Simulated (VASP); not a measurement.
Consider the following.

```xyz
2
Lattice="0.0000 2.7956 2.7956 2.7956 0.0000 2.7956 2.7956 2.7956 0.0000" Properties=species:S:1:pos:R:3 pbc="T T T"
Gd     0.0000     0.0000     0.0000
S      2.7956     2.7956     2.7956
```

Method: r2SCAN meta-GGA, VASP's PBE PAW potentials (set 64) (plane waves; VASP). Run with 400 eV cut-off, 10×10×10 Γ-centred mesh, first-order Methfessel-Paxton smearing of 0.10 eV, potentials Gd_3 S.

The 4f electrons are frozen in the core of the lanthanide potential, so the 4f levels and their magnetism are missing. The run allows spin polarisation but starts from almost no moment (0 on Gd, -0.04 μB on S), so a magnetic state wasn't really tried.

**Question.** The ions, cell shape and volume are relaxed. Which structure does the run end with?

**Answer.** 
```xyz
2
Lattice="0.0000 2.7858 2.7858 2.7858 0.0000 2.7858 2.7858 2.7858 0.0000" Properties=species:S:1:pos:R:3 pbc="T T T"
Gd     0.0000     0.0000     0.0000
S      2.7858     2.7858     2.7858
```
Space group Fm-3m (225), at a tolerance of 0.03 Å. The cell ends with 0.00 μB, on the sites 0.00 0.00 μB.

**Question.** How do energy and volume change from the first to the last step?

**Answer.** The energy (σ→0) changes by -0.7 meV/atom and the volume by -1.0 %, in 3 ionic steps.

The structure comes from a computed database's GdS entry (Fm-3m); how it stands against other phases isn't given here. This run relaxes it. Symmetry was kept, so distortions that lower it aren't found.
